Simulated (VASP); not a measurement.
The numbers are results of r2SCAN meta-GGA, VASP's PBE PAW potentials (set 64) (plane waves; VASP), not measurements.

VASP ran on this input.

**POSCAR**
```
WN
1.0
  2.8760300000   0.0000000000   0.0000000000
 -1.4380150000   2.4907150000   0.0000000000
  0.0000000000   0.0000000000   2.9080300000
W N
1 1
Cartesian
  0.0000000000   0.0000000000   1.4540150000
  1.4380164380   0.8302375031   0.0000000000
```

KPOINTS:
```
Automatic mesh
0
Gamma
13 13 11
0 0 0
```

### INCAR
```
LREAL = .FALSE.   # projection in real space or not
SYSTEM = WN
LCHARG = .FALSE.
LMIXTAU = .TRUE.
ISMEAR = 1
ENCUT = 520   # plane-wave cut-off (eV)
NSW = 60
LMAXMIX = 6   # l cut-off of mixed one-centre charges
ISIF = 3
ALGO = Normal   # blocked Davidson
EDIFF = 1E-6   # SCF stop (eV)
NELM = 100   # most electronic steps
LASPH = .TRUE.   # aspherical one-centre terms
SIGMA = 0.1   # width (eV)
PREC = Accurate
METAGGA = R2SCAN
EDIFFG = -0.01
LWAVE = .FALSE.
IBRION = 2
```

POTCAR, in this order: W_sv N (PBE.64 set). Program: vasp_std.

The resulting files:

OSZICAR:
```
       N       E                     dE             d eps       ncg     rms          rms(c)
DAV:   1     0.111118244381E+03    0.11112E+03   -0.12033E+04  3284   0.167E+03
DAV:   2    -0.629483807892E+02   -0.17407E+03   -0.17070E+03  3796   0.445E+02
DAV:   3    -0.685180405050E+02   -0.55697E+01   -0.54805E+01  3959   0.799E+01
DAV:   4    -0.685848141963E+02   -0.66774E-01   -0.66412E-01  3673   0.859E+00
DAV:   5    -0.685856264374E+02   -0.81224E-03   -0.81163E-03  3824   0.800E-01    0.296E+01
DAV:   6    -0.604641771041E+02    0.81214E+01   -0.93391E+00  3962   0.370E+01    0.752E+00
DAV:   7    -0.608586705541E+02   -0.39449E+00   -0.43108E-01  3372   0.838E+00    0.545E+00
DAV:   8    -0.605596267073E+02    0.29904E+00   -0.23306E-01  3327   0.631E+00    0.629E-01
DAV:   9    -0.607659232885E+02   -0.20630E+00   -0.13556E-01  3286   0.455E+00    0.414E-01
DAV:  10    -0.607821559309E+02   -0.16233E-01   -0.19898E-02  3775   0.130E+00    0.240E-01
DAV:  11    -0.607768961620E+02    0.52598E-02   -0.53682E-03  3567   0.736E-01    0.208E-01
DAV:  12    -0.607818643660E+02   -0.49682E-02   -0.22158E-03  3472   0.490E-01    0.327E-02
DAV:  13    -0.607819162892E+02   -0.51923E-04   -0.30197E-04  3336   0.188E-01    0.150E-02
DAV:  14    -0.607820166885E+02   -0.10040E-03   -0.30185E-05  3581   0.684E-02    0.791E-03
DAV:  15    -0.607820099249E+02    0.67636E-05   -0.22160E-06  2751   0.173E-02    0.545E-03
DAV:  16    -0.607820133704E+02   -0.34455E-05   -0.15763E-06  1858   0.141E-02    0.219E-03
DAV:  17    -0.607820094650E+02    0.39054E-05   -0.31251E-07  1648   0.647E-03    0.608E-04
DAV:  18    -0.607820101433E+02   -0.67832E-06   -0.47344E-08  1643   0.303E-03
   1 F= -.60782010E+02 E0= -.60781690E+02  d E =-.607820E+02
       N       E                     dE             d eps       ncg     rms          rms(c)
DAV:   1    -0.611827057434E+02   -0.40070E+00   -0.12878E+01  3341   0.514E+01    0.981E+00
DAV:   2    -0.608000030625E+02    0.38270E+00   -0.69153E-01  3336   0.112E+01    0.260E+00
DAV:   3    -0.607401926441E+02    0.59810E-01   -0.19048E-01  3491   0.553E+00    0.968E-01
DAV:   4    -0.607297819212E+02    0.10411E-01   -0.59797E-02  3895   0.236E+00    0.642E-01
DAV:   5    -0.607303139255E+02   -0.53200E-03   -0.16695E-03  3301   0.479E-01    0.619E-01
DAV:   6    -0.607307825518E+02   -0.46863E-03   -0.72736E-05  3905   0.756E-02    0.623E-01
DAV:   7    -0.607401405245E+02   -0.93580E-02   -0.32791E-02  3929   0.181E+00    0.620E-01
DAV:   8    -0.607402289651E+02   -0.88441E-04   -0.20073E-03  3530   0.528E-01    0.510E-01
DAV:   9    -0.607400656636E+02    0.16330E-03   -0.51415E-04  3890   0.169E-01    0.410E-01
DAV:  10    -0.607399491677E+02    0.11650E-03   -0.17037E-04  3930   0.106E-01    0.290E-01
DAV:  11    -0.607399470733E+02    0.20944E-05   -0.90323E-06  3491   0.321E-02    0.259E-01
DAV:  12    -0.607399192677E+02    0.27806E-04   -0.29185E-05  3885   0.425E-02    0.205E-01
DAV:  13    -0.607398846458E+02    0.34622E-04   -0.12180E-04  3925   0.945E-02    0.788E-02
DAV:  14    -0.607398768605E+02    0.77853E-05   -0.18044E-05  3885   0.367E-02    0.288E-02
DAV:  15    -0.607398762068E+02    0.65372E-06   -0.27176E-07  1643   0.683E-03
   2 F= -.60739876E+02 E0= -.60739556E+02  d E =0.421339E-01
       N       E                     dE             d eps       ncg     rms          rms(c)
DAV:   1    -0.610253625886E+02   -0.28549E+00   -0.71546E+00  3336   0.399E+01    0.657E+00
DAV:   2    -0.608189017080E+02    0.20646E+00   -0.40543E-01  3316   0.816E+00    0.194E+00
DAV:   3    -0.607883813218E+02    0.30520E-01   -0.97343E-02  3461   0.371E+00    0.446E-01
DAV:   4    -0.607873653360E+02    0.10160E-02   -0.13317E-02  3844   0.117E+00    0.446E-01
DAV:   5    -0.607795942974E+02    0.77710E-02   -0.18069E-02  3903   0.154E+00    0.279E-01
DAV:   6    -0.607884938622E+02   -0.88996E-02   -0.11103E-02  3798   0.117E+00    0.379E-02
DAV:   7    -0.607885225876E+02   -0.28725E-04   -0.49389E-04  3426   0.209E-01    0.630E-03
DAV:   8    -0.607885227534E+02   -0.16589E-06   -0.64346E-06  4018   0.231E-02
   3 F= -.60788523E+02 E0= -.60788203E+02  d E =-.651261E-02
       N       E                     dE             d eps       ncg     rms          rms(c)
DAV:   1    -0.607885530150E+02   -0.30427E-04   -0.39790E-04  3341   0.291E-01    0.551E-02
DAV:   2    -0.607885271098E+02    0.25905E-04   -0.25033E-05  3326   0.643E-02    0.158E-02
DAV:   3    -0.607885383291E+02   -0.11219E-04   -0.71395E-06  3426   0.335E-02    0.382E-03
DAV:   4    -0.607885166835E+02    0.21646E-04   -0.41413E-06  3296   0.228E-02    0.416E-03
DAV:   5    -0.607885236118E+02   -0.69283E-05   -0.29597E-07  1638   0.717E-03    0.326E-03
DAV:   6    -0.607885287791E+02   -0.51673E-05   -0.43668E-07  1638   0.719E-03    0.132E-03
DAV:   7    -0.607885336592E+02   -0.48800E-05   -0.97017E-08  1638   0.434E-03    0.517E-04
DAV:   8    -0.607885324730E+02    0.11862E-05   -0.13487E-08  1638   0.143E-03    0.466E-04
DAV:   9    -0.607885326757E+02   -0.20272E-06   -0.14842E-09  1638   0.448E-04
   4 F= -.60788533E+02 E0= -.60788214E+02  d E =-.652253E-02
       N       E                     dE             d eps       ncg     rms          rms(c)
DAV:   1    -0.607891853128E+02   -0.65284E-03   -0.28275E-02  3328   0.205E+00    0.140E-01
DAV:   2    -0.607887246750E+02    0.46064E-03   -0.13300E-03  3556   0.354E-01    0.746E-02
DAV:   3    -0.607886369829E+02    0.87692E-04   -0.40782E-04  3560   0.209E-01    0.264E-02
DAV:   4    -0.607886312379E+02    0.57450E-05   -0.28875E-05  3691   0.606E-02    0.143E-02
DAV:   5    -0.607886440249E+02   -0.12787E-04   -0.15533E-05  3461   0.479E-02    0.509E-03
DAV:   6    -0.607886352596E+02    0.87653E-05   -0.58497E-06  3356   0.314E-02    0.140E-03
DAV:   7    -0.607886369099E+02   -0.16503E-05   -0.25359E-07  1643   0.599E-03    0.696E-04
DAV:   8    -0.607886355807E+02    0.13292E-05   -0.12869E-07  1638   0.392E-03    0.395E-04
DAV:   9    -0.607886357189E+02   -0.13815E-06   -0.19732E-08  1638   0.172E-03
   5 F= -.60788636E+02 E0= -.60788323E+02  d E =-.103043E-03
```

OUTCAR:
```
------------------------ aborting loop because EDIFF is reached ----------------------------------------
  FORCE on cell =-STRESS in cart. coord.  units (eV):
  Direction    XX          YY          ZZ          XY          YZ          ZX
  --------------------------------------------------------------------------------------
  Total        0.0074705      0.0074705     -0.0079751     -0.0000000      0.0000000     -0.0000000
  in kB        0.5839618      0.5839618     -0.6234052     -0.0000000      0.0000000     -0.0000000
  external PRESSURE =       0.1815061 kB  Pullay stress =       0.0000000 kB
  volume of cell :       20.50
      direct lattice vectors                 reciprocal lattice vectors
     2.857499105 -0.000000000  0.000000000     0.349956365  0.202047405 -0.000000000
    -1.428749552  2.474666775 -0.000000000     0.000000000  0.404094810  0.000000000
     0.000000000 -0.000000000  2.898502914    -0.000000000  0.000000000  0.345005691
 POSITION                                       TOTAL-FORCE (eV/Angst)
 -----------------------------------------------------------------------------------
     -1.42875      2.47467      1.44925        -0.000000      0.000000     -0.000000
      1.42875      0.82489      0.00000         0.000000     -0.000000      0.000000
 -----------------------------------------------------------------------------------
    total drift:                               -0.000856      0.000494      0.000000
  FREE ENERGIE OF THE ION-ELECTRON SYSTEM (eV)
  ---------------------------------------------------
  free  energy   TOTEN  =       -60.7886357189 eV

  energy  without entropy=      -60.7876973766  energy(sigma->0) =      -60.78832294

 reached required accuracy - stopping structural energy minimisation
```
(Selected blocks of OUTCAR.)

### CONTCAR
```
WN
   1.00000000000000
     2.8574991046254183   -0.0000000000000000    0.0000000000000000
    -1.4287495523127092    2.4746667746623081   -0.0000000000000000
     0.0000000000000000   -0.0000000000000000    2.8985029142214613
  W               N
     1     1
Direct
     0.0000000000000000    1.0000000000000000    0.5000000000000000
     0.6666669999999968    0.3333330000000032    0.0000000000000000
```

OUTCAR:
```
 val. band max:       13.1044058483   @ k =   0.3077   0.0769   0.0909

 cond. band min:      13.1324493332   @ k =   0.3077   0.0769   0.1818


 Fermi energy:        13.1144381461

 k-point     1 :       0.0000    0.0000    0.0000
  band No.  band energies     occupation
      1     -64.6942      2.00000
      2     -28.2854      2.00000
      3     -27.7549      2.00000
      4     -27.7549      2.00000
      5      -7.4324      2.00000
      6       6.4765      2.00000
      7       6.7604      2.00000
      8       6.7604      2.00000
      9       8.2764      2.00000
     10      14.5987     -0.00000
     11      14.6367     -0.00000
     12      14.6367     -0.00000
     13      14.7850     -0.00000

 k-point     2 :       0.0769    0.0000    0.0000
  band No.  band energies     occupation
      1     -64.6896      2.00000
      2     -28.2774      2.00000
      3     -27.8168      2.00000
      4     -27.7685      2.00000
      5      -7.3051      2.00000
      6       6.3274      2.00000
      7       6.7157      2.00000
      8       6.8677      2.00000
      9       8.0502      2.00000
     10      14.4289     -0.00000
     11      14.5728     -0.00000
     12      14.7874     -0.00000
     13      14.8668     -0.00000

 k-point     3 :       0.1538   -0.0000    0.0000
  band No.  band energies     occupation
      1     -64.6769      2.00000
      2     -28.2552      2.00000
      3     -27.9855      2.00000
      4     -27.8059      2.00000
      5      -6.9469      2.00000
      6       5.5096      2.00000
      7       7.1288      2.00000
      8       7.1591      2.00000
      9       7.4998      2.00000
     10      13.8288     -0.00000
     11      14.4004     -0.00000
     12      14.8325     -0.00000
     13      15.3973      0.00000

 k-point     4 :       0.2308    0.0000    0.0000
  band No.  band energies     occupation
      1     -64.6588      2.00000
      2     -28.2237      2.00000
      3     -28.2169      2.00000
...
```

Unless said otherwise, spin-orbit coupling is left out, though it shifts the bands of the heavy elements here.

The structure comes from a computed database's WN entry (P-6m2); how it stands against other phases isn't given here. This run relaxes it. Symmetry was kept, so distortions that lower it aren't found. The electron count is odd and the run is not spin-polarised, which forces a metal.
